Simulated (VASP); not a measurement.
Level of theory: PBE GGA, VASP's PBE PAW potentials (set 64) (plane waves; VASP).

Input for VASP

File KPOINTS:
```
Regular mesh
0
G
  7 7 7
0 0 0
```

INCAR:
```
ALGO = Normal
EDIFF = 1E-6
EDIFFG = -0.02
ENCUT = 500
GGA = PE
IBRION = 2
ISIF = 3
ISMEAR = 1
ISPIN = 2
LASPH = .TRUE.
LCHARG = .FALSE.
LMAXMIX = 4
LORBIT = 10
LREAL = .FALSE.
LWAVE = .FALSE.
MAGMOM = 1.1 1.1 1.1 1.1 -0.0 -0.0 -0.0 -0.0
NELM = 100
NSW = 40
PREC = Accurate
PSTRESS = 450
SIGMA = 0.1
SYSTEM = MnSi
```

File POSCAR:
```
MnSi
1
    4.3484340128     0.0000000000     0.0000000000
    0.0000000000     4.3484340128     0.0000000000
    0.0000000000     0.0000000000     4.3484340128
Mn Si
4 4
Direct
  0.8604874026   0.6395125974   0.3604874026
  0.3604874026   0.8604874026   0.6395125974
  0.1395125974   0.1395125974   0.1395125974
  0.6395125974   0.3604874026   0.8604874026
  0.1536867384   0.3463132616   0.6536867384
  0.6536867384   0.1536867384   0.3463132616
  0.8463132616   0.8463132616   0.8463132616
  0.3463132616   0.6536867384   0.1536867384
```

POTCAR, in this order: Mn_pv Si (PBE.64 set). Program: vasp_std.

The run wrote:

OSZICAR:
```
...
DAV:  16    -0.605771294461E+02   -0.12830E-04   -0.21969E-04  4726   0.101E-01    0.310E-02
DAV:  17    -0.605771387761E+02   -0.93300E-05   -0.29076E-05  4322   0.401E-02    0.110E-02
DAV:  18    -0.605771394502E+02   -0.67406E-06   -0.23081E-06  2972   0.790E-03
   1 F= -.37483064E+02 E0= -.37482129E+02  d E =-.374831E+02  mag=     3.1094
       N       E                     dE             d eps       ncg     rms          rms(c)
DAV:   1    -0.835935129460E+02   -0.23016E+02   -0.43144E+02  4122   0.197E+02    0.647E+01
DAV:   2    -0.677215851349E+02    0.15872E+02   -0.36746E+02  4208   0.154E+02    0.349E+01
DAV:   3    -0.573844650050E+02    0.10337E+02   -0.94844E+01  4140   0.766E+01    0.102E+01
DAV:   4    -0.568331255623E+02    0.55134E+00   -0.40887E+00  4308   0.137E+01    0.625E+00
DAV:   5    -0.566494607373E+02    0.18366E+00   -0.36433E-01  4616   0.444E+00    0.403E+00
DAV:   6    -0.565749831818E+02    0.74478E-01   -0.14171E-01  4662   0.209E+00    0.971E-01
DAV:   7    -0.565755117952E+02   -0.52861E-03   -0.42575E-03  4650   0.375E-01    0.602E-01
DAV:   8    -0.565754228404E+02    0.88955E-04   -0.35016E-03  4564   0.393E-01    0.184E-01
DAV:   9    -0.565758041764E+02   -0.38134E-03   -0.74678E-04  4836   0.172E-01    0.198E-01
DAV:  10    -0.565759542820E+02   -0.15011E-03   -0.10126E-04  5056   0.691E-02    0.173E-01
DAV:  11    -0.565764336188E+02   -0.47934E-03   -0.87747E-04  4968   0.207E-01    0.134E-01
DAV:  12    -0.565769528519E+02   -0.51923E-03   -0.10812E-03  4868   0.226E-01    0.118E-01
DAV:  13    -0.565774054369E+02   -0.45258E-03   -0.23800E-02  4748   0.112E+00    0.998E-02
DAV:  14    -0.565778889599E+02   -0.48352E-03   -0.47727E-03  4624   0.619E-01    0.564E-02
DAV:  15    -0.565778938821E+02   -0.49222E-05   -0.11108E-04  4508   0.726E-02    0.398E-02
DAV:  16    -0.565779294366E+02   -0.35554E-04   -0.92322E-04  4718   0.230E-01    0.195E-02
DAV:  17    -0.565779459307E+02   -0.16494E-04   -0.86076E-05  4592   0.859E-02    0.519E-03
DAV:  18    -0.565779459920E+02   -0.61313E-07   -0.28559E-06  3130   0.112E-02
   2 F= -.36601400E+02 E0= -.36602053E+02  d E =0.881664E+00  mag=     0.0003
       N       E                     dE             d eps       ncg     rms          rms(c)
DAV:   1    -0.770162471274E+02   -0.20438E+02   -0.24128E+02  4112   0.163E+02    0.412E+01
DAV:   2    -0.805997625262E+02   -0.35835E+01   -0.45843E+02  4780   0.148E+02    0.403E+01
DAV:   3    -0.601436888346E+02    0.20456E+02   -0.99019E+01  4744   0.705E+01    0.785E+00
DAV:   4    -0.599020248424E+02    0.24166E+00   -0.43588E+00  4680   0.115E+01    0.624E+00
DAV:   5    -0.598173304573E+02    0.84694E-01   -0.22967E-01  4440   0.319E+00    0.181E+00
DAV:   6    -0.597764806588E+02    0.40850E-01   -0.20304E-01  4880   0.318E+00    0.473E-01
DAV:   7    -0.597772401432E+02   -0.75948E-03   -0.70590E-03  4400   0.638E-01    0.265E-01
DAV:   8    -0.597771501678E+02    0.89975E-04   -0.35193E-03  4632   0.462E-01    0.965E-02
DAV:   9    -0.597770588955E+02    0.91272E-04   -0.54252E-04  4564   0.198E-01    0.235E-02
DAV:  10    -0.597770602027E+02   -0.13072E-05   -0.19043E-05  4578   0.269E-02    0.106E-02
DAV:  11    -0.597770609845E+02   -0.78184E-06   -0.47161E-07  2232   0.529E-03
   3 F= -.37624992E+02 E0= -.37625541E+02  d E =-.141928E+00  mag=     0.0005
       N       E                     dE             d eps       ncg     rms          rms(c)
DAV:   1    -0.597101955476E+02    0.66865E-01   -0.45225E-01  4084   0.662E+00    0.181E+00
DAV:   2    -0.597051193605E+02    0.50762E-02   -0.56921E-01  4364   0.572E+00    0.144E+00
DAV:   3    -0.596803202105E+02    0.24799E-01   -0.13787E-01  4364   0.290E+00    0.203E-01
DAV:   4    -0.596802225070E+02    0.97704E-04   -0.73511E-03  4278   0.352E-01    0.131E-01
DAV:   5    -0.596800297201E+02    0.19279E-03   -0.59514E-04  4550   0.187E-01    0.621E-02
DAV:   6    -0.596800122353E+02    0.17485E-04   -0.92229E-05  4548   0.476E-02    0.149E-02
DAV:   7    -0.596800110465E+02    0.11888E-05   -0.74040E-06  3862   0.139E-02    0.415E-03
DAV:   8    -0.596800106137E+02    0.43280E-06   -0.37237E-07  2136   0.506E-03
   4 F= -.37627413E+02 E0= -.37627971E+02  d E =-.144349E+00  mag=     0.0014
       N       E                     dE             d eps       ncg     rms          rms(c)
DAV:   1    -0.596607801798E+02    0.19231E-01   -0.19405E-02  4080   0.137E+00    0.372E-01
DAV:   2    -0.596605835854E+02    0.19659E-03   -0.24274E-02  4382   0.118E+00    0.298E-01
DAV:   3    -0.596595164330E+02    0.10672E-02   -0.58622E-03  4382   0.598E-01    0.416E-02
DAV:   4    -0.596595115155E+02    0.49176E-05   -0.31193E-04  4354   0.736E-02    0.279E-02
DAV:   5    -0.596595032575E+02    0.82579E-05   -0.29023E-05  4544   0.416E-02    0.121E-02
DAV:   6    -0.596595028780E+02    0.37949E-06   -0.32758E-06  3586   0.901E-03
   5 F= -.37627409E+02 E0= -.37627969E+02  d E =-.144345E+00  mag=     0.0029
       N       E                     dE             d eps       ncg     rms          rms(c)
DAV:   1    -0.595799608922E+02    0.79542E-01   -0.27738E+00  5296   0.386E+01    0.671E-01
DAV:   2    -0.596353213762E+02   -0.55360E-01   -0.57289E-01  4048   0.533E+00    0.333E-01
DAV:   3    -0.596361278623E+02   -0.80649E-03   -0.15112E-02  4904   0.104E+00    0.233E-01
DAV:   4    -0.596359671223E+02    0.16074E-03   -0.11344E-03  5090   0.277E-01    0.150E-01
DAV:   5    -0.596358328736E+02    0.13425E-03   -0.44836E-04  5012   0.248E-01    0.500E-02
DAV:   6    -0.596358226838E+02    0.10190E-04   -0.11406E-04  4924   0.886E-02    0.190E-02
DAV:   7    -0.596358237163E+02   -0.10325E-05   -0.11929E-05  5388   0.333E-02    0.689E-03
DAV:   8    -0.596358232824E+02    0.43397E-06   -0.18191E-06  2552   0.125E-02
   6 F= -.37632471E+02 E0= -.37633040E+02  d E =-.506210E-02  mag=     0.0066
       N       E                     dE             d eps       ncg     rms          rms(c)
DAV:   1    -0.596368353336E+02   -0.10116E-02   -0.39515E-03  5298   0.146E+00    0.244E-02
DAV:   2    -0.596369139531E+02   -0.78619E-04   -0.81271E-04  4072   0.202E-01    0.125E-02
DAV:   3    -0.596369153358E+02   -0.13827E-05   -0.20425E-05  4122   0.363E-02    0.883E-03
DAV:   4    -0.596369153797E+02   -0.43894E-07   -0.14923E-06  2368   0.129E-02
   7 F= -.37632479E+02 E0= -.37633047E+02  d E =-.507052E-02  mag=     0.0096
       N       E                     dE             d eps       ncg     rms          rms(c)
DAV:   1    -0.597130298284E+02   -0.76114E-01   -0.18943E-01  4086   0.431E+00    0.116E+00
DAV:   2    -0.597111183153E+02    0.19115E-02   -0.23969E-01  4380   0.371E+00    0.937E-01
DAV:   3    -0.597005881248E+02    0.10530E-01   -0.57951E-02  4382   0.187E+00    0.128E-01
DAV:   4    -0.597005634214E+02    0.24703E-04   -0.30984E-03  4406   0.237E-01    0.922E-02
DAV:   5    -0.597004680862E+02    0.95335E-04   -0.32476E-04  4576   0.141E-01    0.360E-02
DAV:   6    -0.597004620142E+02    0.60720E-05   -0.27351E-05  4348   0.264E-02    0.994E-03
DAV:   7    -0.597004616442E+02    0.37005E-06   -0.44925E-06  3592   0.106E-02
   8 F= -.37632223E+02 E0= -.37632785E+02  d E =0.256348E-03  mag=     0.0196
       N       E                     dE             d eps       ncg     rms          rms(c)
DAV:   1    -0.596646787920E+02    0.35783E-01   -0.79408E-02  4086   0.279E+00    0.752E-01
DAV:   2    -0.596638285615E+02    0.85023E-03   -0.99131E-02  4334   0.239E+00    0.602E-01
DAV:   3    -0.596594916354E+02    0.43369E-02   -0.23935E-02  4334   0.121E+00    0.841E-02
DAV:   4    -0.596594770508E+02    0.14585E-04   -0.13183E-03  4340   0.152E-01    0.577E-02
DAV:   5    -0.596594419836E+02    0.35067E-04   -0.11803E-04  4576   0.842E-02    0.266E-02
DAV:   6    -0.596594410374E+02    0.94619E-06   -0.16243E-05  4398   0.205E-02    0.109E-02
DAV:   7    -0.596594421038E+02   -0.10664E-05   -0.25208E-06  2820   0.938E-03    0.936E-03
DAV:   8    -0.596594420632E+02    0.40543E-07   -0.15417E-07  2096   0.362E-03
   9 F= -.37632601E+02 E0= -.37633160E+02  d E =-.121645E-03  mag=     0.0352
```

File OUTCAR:
```
------------------------ aborting loop because EDIFF is reached ----------------------------------------
  FORCE on cell =-STRESS in cart. coord.  units (eV):
  Direction    XX          YY          ZZ          XY          YZ          ZX
  --------------------------------------------------------------------------------------
  Total       22.0084568     22.0084568     22.0084568      0.0000000      0.0000000      0.0000000
  in kB      449.6244099    449.6244099    449.6244099      0.0000000      0.0000000      0.0000000
  external PRESSURE =      -0.3755901 kB  Pullay stress =     450.0000000 kB
  volume of cell :       78.42
      direct lattice vectors                 reciprocal lattice vectors
     4.280390888 -0.000000000 -0.000000000     0.233623523 -0.000000000 -0.000000000
     0.000000000  4.280390888  0.000000000     0.000000000  0.233623523 -0.000000000
     0.000000000  0.000000000  4.280390888     0.000000000 -0.000000000  0.233623523
 POSITION                                       TOTAL-FORCE (eV/Angst)
 -----------------------------------------------------------------------------------
      3.67744      2.74314      1.53725         0.002093     -0.002093      0.002093
      1.53725      3.67744      2.74314         0.002093      0.002093     -0.002093
      0.60295      0.60295      0.60295        -0.002093     -0.002093     -0.002093
      2.74314      1.53725      3.67744        -0.002093      0.002093      0.002093
      0.65602      1.48418      2.79622        -0.007279      0.007279     -0.007279
      2.79622      0.65602      1.48418        -0.007279     -0.007279      0.007279
      3.62437      3.62437      3.62437         0.007279      0.007279      0.007279
      1.48418      2.79622      0.65602         0.007279     -0.007279     -0.007279
 -----------------------------------------------------------------------------------
    total drift:                               -0.000000     -0.000002      0.000000
  FREE ENERGIE OF THE ION-ELECTRON SYSTEM (eV)
  ---------------------------------------------------
  free  energy   TOTEN  =       -59.6594420632 eV

  energy  without entropy=      -59.6611190373  energy(sigma->0) =      -59.66000105
  enthalpy is  TOTEN    =       -37.6326006951 eV   P V=       22.0268413681

 total charge

# of ion       s       p       d       tot
------------------------------------------
    1        0.395   6.504   5.489  12.388
    2        0.395   6.504   5.489  12.388
    3        0.395   6.504   5.489  12.388
    4        0.395   6.504   5.489  12.388
    5        0.753   1.020   0.000   1.773
    6        0.753   1.020   0.000   1.773
    7        0.753   1.020   0.000   1.773
    8        0.753   1.020   0.000   1.773
--------------------------------------------------
tot          4.591  30.096  21.956  56.643

 magnetization (x)

# of ion       s       p       d       tot
------------------------------------------
    1        0.000   0.000   0.010   0.010
    2        0.000   0.000   0.010   0.010
    3        0.000   0.000   0.010   0.010
    4        0.000   0.000   0.010   0.010
    5       -0.000  -0.000   0.000  -0.000
    6       -0.000  -0.000   0.000  -0.000
    7       -0.000  -0.000   0.000  -0.000
    8       -0.000  -0.000   0.000  -0.000
--------------------------------------------------
tot         -0.000  -0.001   0.040   0.039

 reached required accuracy - stopping structural energy minimisation
```
(Selected blocks of OUTCAR.)

### CONTCAR
```
MnSi
   1.00000000000000
     4.2803908884411559   -0.0000000000000000   -0.0000000000000000
     0.0000000000000000    4.2803908884411559    0.0000000000000000
     0.0000000000000000    0.0000000000000000    4.2803908884411559
  Mn              Si
     4     4
Direct
     0.8591373252999558    0.6408626747000442    0.3591373252999558
     0.3591373252999558    0.8591373252999558    0.6408626747000442
     0.1408626747000442    0.1408626747000442    0.1408626747000442
     0.6408626747000442    0.3591373252999558    0.8591373252999558
     0.1532616895700553    0.3467383104299446    0.6532616895700554
     0.6532616895700554    0.1532616895700553    0.3467383104299446
     0.8467383104299446    0.8467383104299446    0.8467383104299446
     0.3467383104299446    0.6532616895700554    0.1532616895700553
```

Energy and stress use the plane-wave basis of the starting cell. The moments were started parallel, and other spin orders were not tried in this run. The cell's moment of 3.1 μB vanished at the second ionic step, where the trial cell was squeezed too far (to 71 Å³), and was slowly growing again when the run stopped. So the near-zero final moment is not a settled spin state, and doesn't show that MnSi is non-magnetic at this pressure in PBE. A fresh run at the final cell, with the moments set again, is needed to tell.

The compound is MnSi in the B20 structure. This run relaxes it under an external pressure of 45 GPa. Symmetry was kept, so distortions that lower it aren't found.
